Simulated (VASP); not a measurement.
VASP input:

POSCAR:
```
CuZn
1
    2.9500000000     0.0000000000     0.0000000000
    0.0000000000     2.9500000000     0.0000000000
    0.0000000000     0.0000000000     2.9500000000
Zn Cu
1 1
Direct
  0.5406779661   0.5169491525   0.5000000000
  0.0000000000   0.0000000000   0.0000000000
```

INCAR:
```
SYSTEM = CuZn
PREC = Accurate
ENCUT = 400
EDIFF = 1E-6
NELM = 100
ALGO = Normal
LREAL = .FALSE.
LASPH = .TRUE.
ISMEAR = 1
SIGMA = 0.1
GGA = PE
LMAXMIX = 4
LWAVE = .FALSE.
LCHARG = .FALSE.
ISIF = 2
IBRION = 2
NSW = 2
EDIFFG = -0.01
```

File KPOINTS:
```
Automatic mesh
0
Gamma
9 9 9
0 0 0
```

POTCAR, in this order: Zn Cu (PBE.64 set). Program: vasp_std.

Does this input run properly? What does VASP do?

There is a fault: NSW is too small for the relaxation to finish. The run did not converge; its last values are not results. Against the sound run, the energy per atom (σ→0) goes up by 0.006 eV/atom; the pressure goes up by 0.33 GPa; the largest force goes up by 0.327 eV/Å.

**standard output**
```
 POSCAR found type information on POSCAR ZnCu
 POSCAR found :  2 types and       2 ions
 Reading from existing POTCAR
 Reading from existing POTCAR
 LDA part: xc-table for (Slater+PW92), standard interpolation
 POSCAR, INCAR and KPOINTS ok, starting setup
 WAVECAR not read
 entering main loop
       N       E                     dE             d eps       ncg     rms          rms(c)
DAV:   1     0.101964321221E+03    0.10196E+03   -0.99187E+03  6374   0.212E+03
DAV:   2    -0.343210465862E+01   -0.10540E+03   -0.10242E+03  6178   0.306E+02
DAV:   3    -0.601473190934E+01   -0.25826E+01   -0.25747E+01  7515   0.658E+01
DAV:   4    -0.603152398007E+01   -0.16792E-01   -0.16791E-01  7193   0.469E+00
DAV:   5    -0.603175805978E+01   -0.23408E-03   -0.23408E-03  8096   0.578E-01    0.950E+00
DAV:   6    -0.587797541462E+01    0.15378E+00   -0.16982E+01  6524   0.108E+02    0.600E+00
DAV:   7    -0.496184398783E+01    0.91613E+00   -0.38299E+00  6489   0.104E+02    0.226E+00
DAV:   8    -0.496517081177E+01   -0.33268E-02   -0.19327E-01  8585   0.617E+00    0.128E+00
DAV:   9    -0.495557025324E+01    0.96006E-02   -0.20924E-02  7510   0.375E+00    0.575E-02
DAV:  10    -0.495557593652E+01   -0.56833E-05   -0.50881E-04  7306   0.295E-01    0.270E-02
DAV:  11    -0.495557764496E+01   -0.17084E-05   -0.14542E-05  8882   0.579E-02    0.126E-02
DAV:  12    -0.495557688186E+01    0.76309E-06   -0.57653E-07  4398   0.221E-02
   1 F= -.49555769E+01 E0= -.49559593E+01  d E =-.495558E+01
 curvature:   0.00 expect dE= 0.000E+00 dE for cont linesearch  0.000E+00
 trial: gam= 0.00000 g(F)=  0.391E-01 g(S)=  0.000E+00 ort = 0.000E+00 (trialstep = 0.100E+01)
 search vector abs. value=  0.391E-01
 bond charge predicted
       N       E                     dE             d eps       ncg     rms          rms(c)
DAV:   1    -0.497562699776E+01   -0.20049E-01   -0.10127E+01  6150   0.283E+01    0.196E-01
DAV:   2    -0.498620554306E+01   -0.10579E-01   -0.11016E-01  9399   0.494E+00    0.244E-01
DAV:   3    -0.498564595484E+01    0.55959E-03   -0.15428E-03  7736   0.110E+00    0.150E-01
DAV:   4    -0.498540908753E+01    0.23687E-03   -0.18276E-04  9708   0.217E-01    0.966E-02
DAV:   5    -0.498524955675E+01    0.15953E-03   -0.37505E-04  9379   0.303E-01    0.118E-02
DAV:   6    -0.498524745206E+01    0.21047E-05   -0.72630E-06  6843   0.309E-02    0.657E-03
DAV:   7    -0.498524670474E+01    0.74732E-06   -0.36559E-06  6965   0.442E-02
   2 F= -.49852467E+01 E0= -.49856241E+01  d E =-.296698E-01
 trial-energy change:   -0.029670  1 .order   -0.029722   -0.039051   -0.020394
 step:   2.0931(harm=  2.0931)  dis= 0.05882  next Energy=    -4.996446 (dE=-0.409E-01)
```

**OUTCAR**
```
------------------------ aborting loop because EDIFF is reached ----------------------------------------
  FORCE on cell =-STRESS in cart. coord.  units (eV):
  Direction    XX          YY          ZZ          XY          YZ          ZX
  --------------------------------------------------------------------------------------
  Total        0.3026710      0.3335566      0.3375202      0.0290066      0.0000000      0.0000000
  in kB       18.8892768     20.8168066     21.0641685      1.8102611      0.0000000      0.0000000
  external PRESSURE =      20.2567506 kB  Pullay stress =       0.0000000 kB
  volume of cell :       25.67
      direct lattice vectors                 reciprocal lattice vectors
     2.950000000  0.000000000  0.000000000     0.338983051  0.000000000  0.000000000
     0.000000000  2.950000000  0.000000000     0.000000000  0.338983051  0.000000000
     0.000000000  0.000000000  2.950000000     0.000000000  0.000000000  0.338983051
 POSITION                                       TOTAL-FORCE (eV/Angst)
 -----------------------------------------------------------------------------------
      1.56690      1.51266      1.47500        -0.307875     -0.125228      0.000000
      0.02810      0.01234      0.00000         0.307875      0.125228      0.000000
 -----------------------------------------------------------------------------------
    total drift:                                0.002540      0.001982      0.000093
  FREE ENERGIE OF THE ION-ELECTRON SYSTEM (eV)
  ---------------------------------------------------
  free  energy   TOTEN  =        -4.9852467047 eV

  energy  without entropy=       -4.9863787685  energy(sigma->0) =       -4.98562406
```
(Selected blocks of OUTCAR.)

To mend it, set NSW = 40.

The mended run (PBE GGA, plane waves, VASP's PBE PAW potentials (set 64)) converges, and its OSZICAR ends with
```
   5 F= -.49966075E+01 E0= -.49969837E+01  d E =-.130727E-04
```

The compound is CuZn in the CsCl type structure. In the starting cell atoms are displaced from their ideal sites. The electron count is odd and the run is not spin-polarised, which forces a metal.
